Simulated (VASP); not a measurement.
Output of a VASP run:

**OUTCAR**
```
 ion  position               nearest neighbor table
   1  0.000  0.000  0.276-   6 2.79   7 2.79   6 2.79   7 2.79   5 2.79   5 2.79   5 2.79   5 2.79
  LATTYP: Found a simple tetragonal cell.
 ALAT       =     3.9463690324
 C/A-ratio  =     7.8265306122
 Subroutine PRICEL returns:
 Original cell was already a primitive cell.
 Subroutine GETGRP returns: Found  8 space group operations
The static configuration has the point symmetry C_4v.
The dynamic configuration has the point symmetry C_4v.
 Subroutine INISYM returns: Found  8 space group operations
 Subroutine IBZKPT returns following result:
 Found     10 irreducible k-points:

 Following reciprocal coordinates:
            Coordinates               Weight
  0.000000  0.000000  0.000000      1.000000
  0.142857  0.000000  0.000000      4.000000
  0.285714  0.000000  0.000000      4.000000
  0.428571  0.000000  0.000000      4.000000
  0.142857  0.142857  0.000000      4.000000
  0.285714  0.142857  0.000000      8.000000
  0.428571  0.142857  0.000000      8.000000
  0.285714  0.285714  0.000000      4.000000
  0.428571  0.285714  0.000000      8.000000
  0.428571  0.428571  0.000000      4.000000
   k-points           NKPTS =     10   k-points in BZ     NKDIM =     10   number of bands    NBANDS=    100
   number of dos      NEDOS =    301   number of ions     NIONS =     16
   total plane-waves  NPLWV =  64000
   dimension x,y,z NGX =    20 NGY =   20 NGZ =  160
   dimension x,y,z NGXF=    40 NGYF=   40 NGZF=  320
   ions per type =               4  12
   PREC   = normal    normal or accurate (medium, high low for compatibility)
   ISTART =      0    job   : 0-new  1-cont  2-samecut
   ICHARG =      2    charge: 1-file 2-atom 10-const
   ISPIN  =      1    spin polarized calculation?
   LNONCOLLINEAR =      F non collinear calculations
   LSORBIT =      F    spin-orbit coupling
   INIWAV =      1    electr: 0-lowe 1-rand  2-diag
   ENCUT  =  400.0 eV  29.40 Ry    5.42 a.u.   6.44  6.44 50.37*2*pi/ulx,y,z
   NELM   =    100;   NELMIN=  4; NELMDL= -5     # of ELM steps
   EDIFF  = 0.1E-04   stopping-criterion for ELM
   LREAL  =      F    real-space projection
   NLSPLINE    = F    spline interpolate recip. space projectors
   LMAXMIX     =    6 max onsite mixed and CHGCAR
   VOSKOWN=      0    Vosko Wilk Nusair interpolation
   EDIFFG = -.3E-01   stopping-criterion for IOM
   NSW    =     50    number of steps for IOM
   NBLOCK =      1;   KBLOCK =     50    inner block; outer block
   IBRION =      2    ionic relax: 0-MD 1-quasi-New 2-CG
   NFREE  =      1    steps in history (QN), initial steepest desc. (CG)
   ISIF   =      2    stress and relaxation
   ISYM   =      2    0-nonsym 1-usesym 2-fastsym
   TEIN   =    0.0    initial temperature
   TEBEG  =    0.0;   TEEND  =   0.0 temperature during run
   SMASS  =  -3.00    Nose mass-parameter (am)
   PSTRESS=    0.0 pullay stress
   NELECT =     168.0000    total number of electrons
   EFERMI =   0.00;   METHOD = LEGACY
   ISMEAR =     1;   SIGMA  =   0.10  broadening in eV -4-tet -1-fermi 0-gaus
   IALGO  =     38    algorithm
   LDIAG  =      T    sub-space diagonalisation (order eigenvalues)
   IMIX   =      4    mixing-type and parameters
     AMIX     =   0.40;   BMIX     =  1.00
     AMIX_MAG =   1.60;   BMIX_MAG =  1.00
     AMIN     =   0.10
   GGA     = PE    functional components
   VOSKOWN =     0    Vosko Wilk Nusair interpolation
   LHFCALC =     F    Hartree Fock is set to
   LHFONE  =     F    Hartree Fock one center treatment
   AEXX    =    0.0000 exact exchange contribution
   IVDW    =     0    specifies the selected vdW correction
   LEPSILON=     F    determine dielectric tensor
   LRPA    =     F    only Hartree local field effects (RPA)
  energy-cutoff  :      400.00
  volume of cell :      481.02
      direct lattice vectors                 reciprocal lattice vectors
     3.946369032  0.000000000  0.000000000     0.253397488  0.000000000  0.000000000
     0.000000000  3.946369032  0.000000000     0.000000000  0.253397488  0.000000000
     0.000000000  0.000000000 30.886378039     0.000000000  0.000000000  0.032376733
...
```

OSZICAR:
```
...
DAV:   1    -0.114103325759E+03    0.22387E-02   -0.23431E-01  2348   0.301E+00    0.110E-01
DAV:   2    -0.114105956568E+03   -0.26308E-02   -0.27029E-02  2128   0.630E-01    0.121E-01
DAV:   3    -0.114109249240E+03   -0.32927E-02   -0.10232E-02  3400   0.495E-01    0.422E-01
DAV:   4    -0.114106061884E+03    0.31874E-02   -0.11509E-02  3392   0.564E-01    0.105E-01
DAV:   5    -0.114105891047E+03    0.17084E-03   -0.16885E-03  3048   0.214E-01    0.514E-02
DAV:   6    -0.114105884474E+03    0.65725E-05   -0.54719E-04  2944   0.112E-01    0.490E-02
DAV:   7    -0.114105872297E+03    0.12177E-04   -0.27296E-04  2656   0.804E-02    0.271E-02
DAV:   8    -0.114105857483E+03    0.14814E-04   -0.64097E-05  1840   0.414E-02    0.103E-02
DAV:   9    -0.114105858332E+03   -0.84852E-06   -0.12728E-05  1548   0.206E-02
   7 F= -.11410586E+03 E0= -.11410502E+03  d E =-.244700E-02
       N       E                     dE             d eps       ncg     rms          rms(c)
DAV:   1    -0.114102877147E+03    0.29803E-02   -0.36171E-01  2296   0.349E+00    0.121E-01
DAV:   2    -0.114106902861E+03   -0.40257E-02   -0.39440E-02  2104   0.752E-01    0.166E-01
DAV:   3    -0.114110536633E+03   -0.36338E-02   -0.17238E-02  3264   0.665E-01    0.508E-01
DAV:   4    -0.114106642478E+03    0.38942E-02   -0.85386E-03  3104   0.457E-01    0.100E-01
DAV:   5    -0.114106611630E+03    0.30847E-04   -0.16760E-03  3048   0.205E-01    0.738E-02
DAV:   6    -0.114106575549E+03    0.36082E-04   -0.61787E-04  2844   0.126E-01    0.699E-02
DAV:   7    -0.114106533776E+03    0.41773E-04   -0.18787E-04  2752   0.654E-02    0.347E-02
DAV:   8    -0.114106520963E+03    0.12813E-04   -0.51420E-05  1796   0.395E-02    0.129E-02
DAV:   9    -0.114106522328E+03   -0.13652E-05   -0.14368E-05  1480   0.202E-02
   8 F= -.11410652E+03 E0= -.11410579E+03  d E =-.663996E-03
       N       E                     dE             d eps       ncg     rms          rms(c)
DAV:   1    -0.114105669018E+03    0.85194E-03   -0.92200E-02  2296   0.176E+00    0.618E-02
DAV:   2    -0.114106678291E+03   -0.10093E-02   -0.99385E-03  2120   0.373E-01    0.830E-02
DAV:   3    -0.114107756054E+03   -0.10778E-02   -0.42604E-03  3048   0.327E-01    0.243E-01
DAV:   4    -0.114106636131E+03    0.11199E-02   -0.36940E-03  3312   0.310E-01    0.477E-02
DAV:   5    -0.114106624389E+03    0.11742E-04   -0.53853E-04  2640   0.117E-01    0.357E-02
DAV:   6    -0.114106613314E+03    0.11075E-04   -0.13762E-04  2344   0.607E-02    0.307E-02
DAV:   7    -0.114106610473E+03    0.28410E-05   -0.52084E-05  1852   0.391E-02
   9 F= -.11410661E+03 E0= -.11410591E+03  d E =-.752141E-03
       N       E                     dE             d eps       ncg     rms          rms(c)
DAV:   1    -0.114105628960E+03    0.98435E-03   -0.12003E-01  2240   0.198E+00    0.736E-02
DAV:   2    -0.114108803087E+03   -0.31741E-02   -0.16885E-02  2320   0.573E-01    0.348E-01
DAV:   3    -0.114107190095E+03    0.16130E-02   -0.10033E-02  2720   0.512E-01    0.149E-01
DAV:   4    -0.114106832380E+03    0.35772E-03   -0.10654E-03  2836   0.163E-01    0.396E-02
DAV:   5    -0.114106826052E+03    0.63286E-05   -0.11240E-04  2488   0.488E-02    0.276E-02
DAV:   6    -0.114106845403E+03   -0.19351E-04   -0.74414E-05  1924   0.483E-02    0.329E-02
DAV:   7    -0.114106827161E+03    0.18242E-04   -0.10497E-04  1888   0.551E-02    0.186E-02
DAV:   8    -0.114106830650E+03   -0.34894E-05   -0.34711E-05  1616   0.322E-02
  10 F= -.11410683E+03 E0= -.11410617E+03  d E =-.220177E-03
```

**OUTCAR**
```
------------------------ aborting loop because EDIFF is reached ----------------------------------------
  FORCE on cell =-STRESS in cart. coord.  units (eV):
  Direction    XX          YY          ZZ          XY          YZ          ZX
  --------------------------------------------------------------------------------------
  Total       -5.5544770     -5.5544770     -1.0321631      0.0000000      0.0000000     -0.0000000
  in kB      -18.5008373    -18.5008373     -3.4379262      0.0000000      0.0000000     -0.0000000
  external PRESSURE =     -13.4798670 kB  Pullay stress =       0.0000000 kB
  volume of cell :      481.02
      direct lattice vectors                 reciprocal lattice vectors
     3.946369032  0.000000000  0.000000000     0.253397488  0.000000000  0.000000000
     0.000000000  3.946369032  0.000000000     0.000000000  0.253397488  0.000000000
     0.000000000  0.000000000 30.886378039     0.000000000  0.000000000  0.032376733
 POSITION                                       TOTAL-FORCE (eV/Angst)
 -----------------------------------------------------------------------------------
      0.00000      0.00000      8.55392         0.000000      0.000000      0.019881
      0.00000      3.94637     12.50329         0.000000     -0.000000     -0.004901
      0.00000      0.00000     16.49691         0.000000      0.000000     -0.011510
      3.94637      3.94637     20.53561         0.000000      0.000000     -0.013103
      1.97318      1.97318      8.56430         0.000000      0.000000      0.011416
      3.94637      1.97318     10.49489        -0.000000     -0.000000      0.013360
      1.97318      0.00000     10.49489         0.000000      0.000000      0.013360
      1.97318      1.97318     12.48050         0.000000      0.000000     -0.001594
      3.94637      1.97318     14.44651        -0.000000     -0.000000     -0.001426
      1.97318      0.00000     14.44651         0.000000      0.000000     -0.001426
      1.97318      1.97318     16.42105         0.000000      0.000000      0.013114
      0.00000      1.97318     18.38306         0.000000     -0.000000     -0.002159
      1.97318      0.00000     18.38306         0.000000      0.000000     -0.002159
      1.97318      1.97318     20.35950         0.000000      0.000000     -0.012510
      0.00000      1.97318     22.26351        -0.000000      0.000000     -0.010171
      1.97318      0.00000     22.26351         0.000000      0.000000     -0.010171
 -----------------------------------------------------------------------------------
    total drift:                               -0.000000      0.000000     -0.002075
  FREE ENERGIE OF THE ION-ELECTRON SYSTEM (eV)
  ---------------------------------------------------
  free  energy   TOTEN  =      -114.1068306503 eV

  energy  without entropy=     -114.1048515211  energy(sigma->0) =     -114.10617094

 reached required accuracy - stopping structural energy minimisation
```
(Selected blocks of OUTCAR.)

### POSCAR
```
Pt3Ti(100) slab
1
    3.9463690324     0.0000000000     0.0000000000
    0.0000000000     3.9463690324     0.0000000000
    0.0000000000     0.0000000000    30.8863780393
Ti Pt
4 12
Direct
  0.0000000000   0.0000000000   0.2764020000
  0.0000000000   0.0000000000   0.4041720000
  0.0000000000   0.0000000000   0.5319430000
  0.0000000000   0.0000000000   0.6597130000
  0.5000000000   0.5000000000   0.2764020000
  0.0000000000   0.5000000000   0.3402870000
  0.5000000000   0.0000000000   0.3402870000
  0.5000000000   0.5000000000   0.4041720000
  0.0000000000   0.5000000000   0.4680570000
  0.5000000000   0.0000000000   0.4680570000
  0.5000000000   0.5000000000   0.5319430000
  0.0000000000   0.5000000000   0.5958280000
  0.5000000000   0.0000000000   0.5958280000
  0.5000000000   0.5000000000   0.6597130000
  0.0000000000   0.5000000000   0.7235980000
  0.5000000000   0.0000000000   0.7235980000
```

Q: Reconstruct the remaining input files.

A: This is not unique; one that fits is the input of the run itself, PBE GGA, plane waves, VASP's PBE PAW potentials (set 64).

### INCAR
```
! general
SYSTEM  = Pt3Ti(100) slab
PREC    = Normal
ENCUT   = 400
LREAL   = .FALSE.
LASPH   = .TRUE.

! electronic loop
EDIFF   = 1E-5
NELM    = 100
NELMIN  = 4
ALGO    = Normal
LMAXMIX = 6

! smearing
ISMEAR  = 1
SIGMA   = 0.1

! functional
GGA     = PE

! ions
IBRION  = 2
NSW     = 50
ISIF    = 2
EDIFFG  = -0.03

! output
LWAVE   = .TRUE.
LCHARG  = .FALSE.

! other
LDIPOL  = .TRUE.
IDIPOL  = 3
DIPOL   = 0.5 0.5 0.5
```

KPOINTS:
```
Automatic mesh
0
Gamma
7 7 1
0 0 0
```

POTCAR, in this order: Ti_sv Pt (PBE.64 set). Program: vasp_std.

The cell is a thin slab with vacuum, built from Pt3Ti (L1_2): (100) face.
